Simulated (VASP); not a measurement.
# In2Bi: structure and properties in VASP, part 3 of 6

How well does r2SCAN reproduce what experiment finds for In2Bi? The cell is relaxed first, and properties follow on it. The start is a cell from a database of measured crystal structures.

VASP 6.6.1; r2SCAN; plane waves and PAW (In_d, Bi_d).

Still holding for the runs below: The k-mesh is coarse for a metal.

So far. Step 4 (Second relaxation): It ends with forces that vanish by symmetry and a pressure of 0.04 GPa. The volume moved by under 0.01 %, so the volume is settled. Step 5 (Single point with fields (r2SCAN)): In this run the pressure is -0.01 GPa, small enough to go on.

## (6) Band structure (r2SCAN)

Levels along the symmetry lines show where the bands peak and cross; KPOINTS_OPT computes them in the converged potential.

INCAR

```
SYSTEM = In2Bi
PREC = Accurate
ENCUT = 400
EDIFF = 1E-06
NELM = 100
ISMEAR = 1
SIGMA = 0.2
LREAL = .FALSE.
ALGO = Normal
METAGGA = R2SCAN
LASPH = .TRUE.
NBANDS = 60
LORBIT = 11
LWAVE = .FALSE.
LCHARG = .FALSE.
KPAR = 4
```

POSCAR

```
In2Bi
1.0
    5.4238248116      0.0000000000      0.0000000000
   -2.7119124058      4.6971700725      0.0000000000
    0.0000000000      0.0000000000      6.8106997384
In Bi
4 2
Direct
    0.0000000000      0.0000000000      0.0000000000
    0.0000000000      0.0000000000      0.5000000000
    0.3333333333      0.6666666667      0.7500000000
    0.6666666667      0.3333333333      0.2500000000
    0.3333333333      0.6666666667      0.2500000000
    0.6666666667      0.3333333333      0.7500000000
```

KPOINTS

```
Automatic mesh
0
Gamma
5 5 4
0 0 0
```

KPOINTS_OPT

```
Line mode
16
Line-mode
Reciprocal
  0.00000000   0.00000000   0.00000000 GAMMA
  0.50000000   0.00000000   0.00000000 M

  0.50000000   0.00000000   0.00000000 M
  0.33333333   0.33333333   0.00000000 K

  0.33333333   0.33333333   0.00000000 K
  0.00000000   0.00000000   0.00000000 GAMMA

  0.00000000   0.00000000   0.00000000 GAMMA
  0.00000000   0.00000000   0.50000000 A

  0.00000000   0.00000000   0.50000000 A
  0.50000000   0.00000000   0.50000000 L

  0.50000000   0.00000000   0.50000000 L
  0.33333333   0.33333333   0.50000000 H

  0.33333333   0.33333333   0.50000000 H
  0.00000000   0.00000000   0.50000000 A

  0.50000000   0.00000000   0.50000000 L
  0.50000000   0.00000000   0.00000000 M

  0.33333333   0.33333333   0.00000000 K
  0.33333333   0.33333333   0.50000000 H
```

The projector-augmented-wave data sets are In_d and Bi_d (PBE family, release 64).

Command:

```bash
$ mpirun -np 4 vasp_std
```

Log:

```text
[... set-up lines as in an earlier step ...]
 entering main loop
       N       E                     dE             d eps       ncg     rms          rms(c)
DAV:   1     0.703117580605E+03    0.70312E+03   -0.33590E+04  1808   0.158E+03
DAV:   2    -0.932254044281E+02   -0.79634E+03   -0.77052E+03  1800   0.461E+02
DAV:   3    -0.216402702566E+03   -0.12318E+03   -0.12007E+03  1984   0.196E+02
DAV:   4    -0.223657407913E+03   -0.72547E+01   -0.72199E+01  2112   0.519E+01
DAV:   5    -0.224113226617E+03   -0.45582E+00   -0.45564E+00  3004   0.104E+01    0.641E+00
DAV:   6    -0.207187845337E+03    0.16925E+02   -0.61801E+00  2280   0.256E+01    0.275E+00
DAV:   7    -0.207156795480E+03    0.31050E-01   -0.15271E-01  2176   0.305E+00    0.175E+00
DAV:   8    -0.207178043857E+03   -0.21248E-01   -0.79134E-02  2096   0.190E+00    0.605E-01
DAV:   9    -0.207178345023E+03   -0.30117E-03   -0.18182E-02  2568   0.120E+00    0.411E-01
DAV:  10    -0.207178115290E+03    0.22973E-03   -0.12577E-03  2648   0.285E-01    0.329E-01
DAV:  11    -0.207177763689E+03    0.35160E-03   -0.20688E-03  2340   0.472E-01    0.151E-01
DAV:  12    -0.207177778464E+03   -0.14775E-04   -0.24428E-04  2204   0.209E-01    0.405E-02
DAV:  13    -0.207177782661E+03   -0.41969E-05   -0.25177E-05  2128   0.382E-02    0.259E-02
DAV:  14    -0.207177783481E+03   -0.81998E-06   -0.47943E-06  1964   0.163E-02
   1 F= -.20717778E+03 E0= -.20717931E+03  d E =0.459147E-02
 Start KPOINTS_OPT (optional k-point list driver)
k-point batch [1-15\144]
       N       E                     dE             ncg
DAV:   1     0.510375600156E+04   -0.59072E+04     1812
DAV:   2    -0.687732987820E+04   -0.11981E+05     1800
DAV:   3    -0.873854796736E+04   -0.18612E+04     1940
DAV:   4    -0.884652721447E+04   -0.10798E+03     2128
DAV:   5    -0.885311879306E+04   -0.65916E+01     2976
DAV:   6    -0.885321060490E+04   -0.91812E-01     2764
DAV:   7    -0.885321350064E+04   -0.28957E-02     2792
DAV:   8    -0.885321365505E+04   -0.15442E-03     2760
DAV:   9    -0.885321366332E+04   -0.82700E-05     2176
DAV:  10    -0.885321366389E+04   -0.56755E-06     1312
[...]
k-point batch [136-144\144]
       N       E                     dE             ncg
DAV:   1     0.136318276239E+05   -0.13788E+05     1104
DAV:   2     0.646748549543E+04   -0.71643E+04     1080
DAV:   3     0.535440701479E+04   -0.11131E+04     1156
DAV:   4     0.528867755434E+04   -0.65729E+02     1284
DAV:   5     0.528474826467E+04   -0.39293E+01     1792
DAV:   6     0.528468554504E+04   -0.62720E-01     1728
DAV:   7     0.528468364487E+04   -0.19002E-02     1724
DAV:   8     0.528468355154E+04   -0.93335E-04     1720
DAV:   9     0.528468354631E+04   -0.52241E-05     1408
DAV:  10     0.528468354601E+04   -0.30124E-06      864
```

The job ended after 7.7 min (4 MPI ranks of Intel Xeon Platinum 8488C (Sapphire Rapids), shared host; peak memory 1.4 GiB).

From OUTCAR (step 6):

```text
   k-points           NKPTS =     15   k-points in BZ     NKDIM =     15   number of bands    NBANDS=     60

   NELECT =      82.0000    total number of electrons

 E-fermi :   7.2279

 k-point     1 :       0.0000    0.0000    0.0000
  band No.  band energies     occupation
    ...
     40       5.4221      2.00000
     41       6.7233      2.00209
     42       6.9524      2.06515
     43       6.9525      2.06516
     44       7.2492      0.82092
     45       7.6955     -0.00463
     46       9.4153     -0.00000
     47       9.4153     -0.00000
     48       9.8411     -0.00000
     49       9.8411     -0.00000
    ...

  Total       -0.0116192     -0.0116192     -0.0139828      0.0000000      0.0000000      0.0000000
  in kB       -0.1072881     -0.1072881     -0.1291136      0.0000000      0.0000000      0.0000000
  external PRESSURE =      -0.1145633 kB  Pullay stress =       0.0000000 kB

 POSITION                                       TOTAL-FORCE (eV/Angst)
 -----------------------------------------------------------------------------------
      0.00000      0.00000      0.00000        -0.000000     -0.000000      0.000000
      0.00000      0.00000      3.40535        -0.000000     -0.000000      0.000000
     -0.00000      3.13145      5.10802         0.000000      0.000000      0.000000
      2.71191      1.56572      1.70267        -0.000000     -0.000000      0.000000
     -0.00000      3.13145      1.70267         0.000000     -0.000000     -0.000000
      2.71191      1.56572      5.10802        -0.000000      0.000000     -0.000000
 -----------------------------------------------------------------------------------
    total drift:                               -0.000000      0.000000     -0.000000

  FREE ENERGIE OF THE ION-ELECTRON SYSTEM (eV)
  ---------------------------------------------------
  free  energy   TOTEN  =      -207.1777834807 eV

  energy  without entropy=     -207.1823749470  energy(sigma->0) =     -207.17931397

[... 12 parts as in an earlier step ...]

[... 4 further parts left out ...]
```

Spin-orbit coupling is off here; with elements this heavy it splits and shifts levels by tenths of an eV or more.

This step gave:

| Quantity | Value |
| --- | --- |
| bands | 60 |
| pressure | -0.01146 GPa |

The electronic bands at the labelled points (eV, zero at the Fermi level; # counts the bands kept):

```csv
point,#6,#7,#8,#9,#10,#11,#12,#13
Γ,-1.86,-1.81,-1.81,-0.50,-0.28,-0.28,0.02,0.47
0.47 of the way,-1.60,-1.58,-1.46,-0.85,-0.74,0.63,0.76,1.81
M,-3.72,-1.84,-1.75,-1.23,1.48,1.81,2.46,3.59
0.47 of the way,-3.13,-2.57,-1.92,-0.02,1.05,1.48,2.31,3.21
K,-3.08,-3.08,-0.49,0.03,0.03,2.06,2.47,2.47
0.47 of the way,-2.05,-1.91,-1.64,-1.62,0.40,0.43,2.25,2.29
Γ,-1.86,-1.81,-1.81,-0.50,-0.28,-0.28,0.02,0.47
0.47 of the way,-2.31,-1.76,-1.76,-1.08,-0.41,-0.41,0.34,0.95
A,-1.94,-1.94,-1.94,-1.08,-1.08,-0.15,-0.15,-0.15
0.53 of the way,-2.83,-1.53,-1.53,0.19,0.19,1.61,1.61,2.02
L,-3.24,-0.69,-0.69,0.51,0.51,2.39,2.39,3.15
0.53 of the way,-1.85,-0.59,-0.59,0.66,0.66,1.08,1.08,2.35
H,-0.57,-0.42,-0.42,-0.08,-0.08,0.94,0.94,1.85
0.47 of the way,-2.04,-1.33,-1.33,-0.35,-0.35,1.81,1.81,2.69
A,-1.94,-1.94,-1.94,-1.08,-1.08,-0.15,-0.15,-0.15
jump to L,-3.24,-0.69,-0.69,0.51,0.51,2.39,2.39,3.15
0.47 of the way,-2.39,-2.38,-1.81,0.46,1.64,2.14,2.32,2.84
M,-3.72,-1.84,-1.75,-1.23,1.48,1.81,2.46,3.59
jump to K,-3.08,-3.08,-0.49,0.03,0.03,2.06,2.47,2.47
0.47 of the way,-2.22,-2.00,-0.43,0.26,0.26,1.51,1.51,1.93
H,-0.57,-0.42,-0.42,-0.08,-0.08,0.94,0.94,1.85
```

Of the projections kept (In, Bi), the largest for each band there; the rest of the weight can lie on other orbitals:

```csv
point,#6,#7,#8,#9,#10,#11,#12,#13
Γ,In 0.92,Bi 0.65,Bi 0.65,Bi 0.83,In 0.71,In 0.71,In 0.75,In 0.96
M,Bi 0.57,In 0.78,Bi 0.69,Bi 0.52,In 0.90,Bi 0.51,In 0.70,Bi 0.56
K,Bi 0.59,Bi 0.59,In 0.56,In 0.74,In 0.74,In 0.55,Bi 0.58,Bi 0.58
Γ,In 0.92,Bi 0.65,Bi 0.65,Bi 0.83,In 0.71,In 0.71,In 0.75,In 0.96
A,Bi 0.74,Bi 0.74,Bi 0.74,In 0.51,In 0.51,In 0.92,In 0.92,In 0.92
L,Bi 0.56,Bi 0.65,Bi 0.65,In 0.82,In 0.82,In 0.58,In 0.58,In 0.55
```

There is no gap at this level.

## (7) Density of states (r2SCAN)

A density of states needs more k-points than a total energy; ISMEAR = -5 takes tetrahedra, and LORBIT projects the states on the PAW spheres. The mesh is finer than in the run before.

Changes to INCAR since step 6:

```diff
@@ -5,3 +5,3 @@
 NELM = 100
-ISMEAR = 1
+ISMEAR = -5
 SIGMA = 0.2
@@ -16 +16,2 @@
 KPAR = 4
+NEDOS = 2001
```

POSCAR is that of step 6.

KPOINTS

```
Automatic mesh
0
Gamma
7 7 5
0 0 0
```

Command:

```bash
$ mpirun -np 4 vasp_std
```

Log:

```text
[... set-up lines as in an earlier step ...]
 entering main loop
       N       E                     dE             d eps       ncg     rms          rms(c)
DAV:   1     0.706644892034E+03    0.70664E+03   -0.33590E+04  2900   0.159E+03
DAV:   2    -0.915150330532E+02   -0.79816E+03   -0.77173E+03  2880   0.465E+02
DAV:   3    -0.216092483017E+03   -0.12458E+03   -0.12161E+03  3132   0.197E+02
DAV:   4    -0.223557484293E+03   -0.74650E+01   -0.74272E+01  3356   0.524E+01
DAV:   5    -0.224021521782E+03   -0.46404E+00   -0.46380E+00  4808   0.106E+01    0.643E+00
DAV:   6    -0.207099653826E+03    0.16922E+02   -0.61729E+00  3616   0.255E+01    0.275E+00
DAV:   7    -0.207067750524E+03    0.31903E-01   -0.14967E-01  3480   0.307E+00    0.176E+00
DAV:   8    -0.207088759893E+03   -0.21009E-01   -0.80852E-02  3360   0.186E+00    0.619E-01
DAV:   9    -0.207088784803E+03   -0.24910E-04   -0.14014E-02  4200   0.881E-01    0.404E-01
DAV:  10    -0.207088696842E+03    0.87961E-04   -0.76748E-04  4124   0.173E-01    0.358E-01
DAV:  11    -0.207088080457E+03    0.61639E-03   -0.23593E-03  3728   0.461E-01    0.202E-01
DAV:  12    -0.207088126232E+03   -0.45776E-04   -0.16038E-04  3624   0.140E-01    0.611E-02
DAV:  13    -0.207088115761E+03    0.10471E-04   -0.14460E-05  3376   0.395E-02    0.513E-02
DAV:  14    -0.207088112428E+03    0.33328E-05   -0.18677E-05  3676   0.378E-02    0.638E-03
DAV:  15    -0.207088113635E+03   -0.12065E-05   -0.27199E-06  2352   0.225E-02    0.791E-03
DAV:  16    -0.207088115393E+03   -0.17580E-05   -0.83827E-07  1724   0.649E-03    0.799E-03
DAV:  17    -0.207088115530E+03   -0.13722E-06   -0.12914E-07  1680   0.284E-03
   1 F= -.20708812E+03 E0= -.20708812E+03  d E =0.000000E+00
 -----------------------------------------------------------------------------
|                                                                             |
|           W    W    AA    RRRRR   N    N  II  N    N   GGGG   !!!           |
|           W    W   A  A   R    R  NN   N  II  NN   N  G    G  !!!           |
|           W    W  A    A  R    R  N N  N  II  N N  N  G       !!!           |
|           W WW W  AAAAAA  RRRRR   N  N N  II  N  N N  G  GGG   !            |
|           WW  WW  A    A  R   R   N   NN  II  N   NN  G    G                |
|           W    W  A    A  R    R  N    N  II  N    N   GGGG   !!!           |
|                                                                             |
|     Tetrahedron method does not include variations of the Fermi             |
|     occupations, so forces and stress will be inaccurate. We suggest        |
|     using a different smearing scheme ISMEAR = 1 or 2 for metals in         |
|     relaxations.                                                            |
|                                                                             |
 -----------------------------------------------------------------------------
```

Elapsed: 99 s, on 4 MPI ranks; peak memory 1.3 GiB; 6.5 min of CPU time.

OUTCAR, selected parts (step 7):

```text
   k-points           NKPTS =     24   k-points in BZ     NKDIM =     24   number of bands    NBANDS=     60

   NELECT =      82.0000    total number of electrons

 E-fermi :   7.1595

 k-point     1 :       0.0000    0.0000    0.0000
  band No.  band energies     occupation
    ...
     39       5.4410      2.00000
     40       5.4410      2.00000
     41       6.7255      2.00000
     42       6.9566      2.03583
     43       6.9566      2.25160
     44       7.2500      0.00000
     45       7.6990      0.00000
     46       9.4285      0.00000
     47       9.4285      0.00000
     48       9.8543      0.00000
    ...

  Total        1.4722494      1.4722494     -1.4580730     -0.0000000     -0.0000000      0.0000000
  in kB       13.5943451     13.5943451    -13.4634444     -0.0000000     -0.0000000      0.0000000
  external PRESSURE =       4.5750819 kB  Pullay stress =       0.0000000 kB

 POSITION                                       TOTAL-FORCE (eV/Angst)
 -----------------------------------------------------------------------------------
      0.00000      0.00000      0.00000         0.000000      0.000000      0.000000
      0.00000      0.00000      3.40535         0.000000      0.000000      0.000000
     -0.00000      3.13145      5.10802        -0.000000      0.000000      0.000000
      2.71191      1.56572      1.70267         0.000000     -0.000000      0.000000
     -0.00000      3.13145      1.70267         0.000000      0.000000      0.000000
      2.71191      1.56572      5.10802        -0.000000     -0.000000      0.000000
 -----------------------------------------------------------------------------------
    total drift:                               -0.000000      0.000000     -0.000000

  FREE ENERGIE OF THE ION-ELECTRON SYSTEM (eV)
  ---------------------------------------------------
  free  energy   TOTEN  =      -207.0881155300 eV

  energy  without entropy=     -207.0881155300  energy(sigma->0) =     -207.08811553

[... 7 parts as in an earlier step ...]

[... 9 further parts left out ...]
```

With tetrahedra the forces and stress of a metal are not exact derivatives of the energy.

Numbers from this step:

```yaml
scf_cycles: 17
irreducible_k_points: 24
free_energy_toten: -207.0881 eV
fermi_energy: 7.160 eV
pressure: 0.4575 GPa
dos_at_the_fermi_level: 3.843 states/eV/cell
```

The density of states has structure finer than the step of the table below, so its rows give means over 0.5 eV, whole bins alone (the curve runs from -12.0 to 4.87 eV). Peaks (eV: height): total -11.01: 6.49, -2.03: 4.79, 1.18: 4.82, 3.11: 5.50; In p 1.18: 1.07, 1.74: 1.01, 3.11: 1.40, 4.15: 1.09; Bi p -2.03: 0.962, -1.63: 1.06, -0.74: 1.16, 3.11: 0.821; In s -7.08: 1.21, -6.60: 1.11, -5.88: 1.14, -4.19: 1.12; In d -11.01: 0.203, 1.74: 0.0911, 3.19: 0.149, 4.15: 0.127.

States under -12.0 eV and over 4.9 eV are left out. The density of states by energy, zero at the Fermi level; means over each step; values in states/eV/cell:

```
energy (eV)  total    In p     Bi p    In s     In d    Bi s
      -11.5   3.10  0.0490  0.00422   0.122   0.0527    1.89
      -11.0   3.82  0.0588  0.00270  0.0450    0.113    2.54
      -10.5      0       0        0       0        0       0
      -10.0      0       0        0       0        0       0
       -9.5      0       0        0       0        0       0
       -9.0      0       0        0       0        0       0
       -8.5      0       0        0       0        0       0
       -8.0      0       0        0       0        0       0
       -7.5      0       0        0       0        0       0
       -7.0   2.17  0.0561    0.166   0.806   0.0179  0.0715
       -6.5   2.50  0.0661    0.207   0.906   0.0205   0.133
       -6.0   2.87  0.0852    0.230    1.04   0.0212   0.204
       -5.5   1.62  0.0673    0.125   0.588   0.0112  0.0918
       -5.0   1.71  0.0971    0.133   0.631   0.0130  0.0302
       -4.5   2.26   0.131    0.156   0.869   0.0186  0.0416
       -4.0   2.00   0.122    0.136   0.788   0.0170  0.0341
       -3.5   1.36   0.182    0.205   0.241  0.00964  0.0129
       -3.0   2.37   0.364    0.439   0.231   0.0240  0.0230
       -2.5   3.22   0.465    0.625   0.351   0.0410  0.0312
       -2.0   3.51   0.475    0.721   0.440   0.0533  0.0359
       -1.5   3.43   0.411    0.839   0.361   0.0636  0.0251
       -1.0   3.19   0.350    0.862   0.331   0.0582  0.0279
       -0.5   2.54   0.358    0.578   0.266   0.0419  0.0450
        0.0   2.75   0.498    0.463   0.296   0.0449  0.0662
        0.5   2.31   0.456    0.345   0.264   0.0389  0.0480
        1.0   2.97   0.662    0.415   0.264   0.0559  0.0460
        1.5   3.61   0.908    0.436   0.203   0.0792  0.0583
        2.0   3.17   0.832    0.356   0.150   0.0758  0.0382
        2.5   3.44   0.891    0.456   0.159   0.0829  0.0311
        3.0   4.25    1.10    0.595   0.212    0.115  0.0349
        3.5   3.43   0.913    0.477   0.142    0.102  0.0365
        4.0   3.58   0.968    0.475   0.126    0.112  0.0325
        4.5   3.03   0.883    0.392   0.102   0.0982  0.0235
```

The finer mesh and the other smearing move the Fermi level by -0.07 eV from the 5×5×4 run, one measure of the sampling error in the zero of the bands above. Of the states within 0.3 eV of the Fermi level, the largest shares in the PAW spheres are In p 18 %, Bi p 17 % and In s 11 %. The rest lies in smaller channels or between the spheres.

(Part 3 of 6 ends here.)

[Lines on the potential files, build, host, timing and source positions are cut from VASP's logs without a mark.]

[Logs are printed without paths, hosts, clocks, repeated set-up lines and the standing remarks that a program may print on its own settings, such as how far it seeks lower states.]

[Hosts, paths, dates, database ids (printed as entryN), source tags and the programs' standing remarks are cut or masked in the printed files.]

[A measured line is paired with the nearest computed mode of its activity, which favours agreement.]

[In band tables of VASP the shares of atoms and orbitals are scaled to a sum of 1 inside the atoms' spheres.]
